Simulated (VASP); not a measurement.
Consider the following.

```xyz
6
Lattice="5.1909 0.0000 0.0000 -2.5954 4.4954 0.0000 0.0000 0.0000 2.9074" Properties=species:S:1:pos:R:3 pbc="T T T"
Ta     0.0000     2.9969     1.4537
Ta     2.5954     1.4985     1.4537
Ta     0.0000     0.0000     0.0000
N      2.0419     0.0000     0.0000
N      1.5745     2.7271     0.0000
N      4.1699     1.7683     2.9074
```

Calculation: PBE GGA with D3 dispersion (Becke-Johnson damping), VASP's PBE PAW potentials (set 64) (plane waves; VASP). Numerical set-up: 520 eV cut-off, 8×8×12 Γ-centred mesh, tetrahedra with Blöchl corrections, potentials Ta_pv N.

Question: Predict the energy per atom (σ→0).

Answer: 
```
Property                         Value
---------------------  ---------------
energy per atom (σ→0)  -11.688 eV/atom
```

The structure comes from a measured TaN entry (P-62m) of the Crystallography Open Database, whose conditions weren't checked. It was relaxed first.
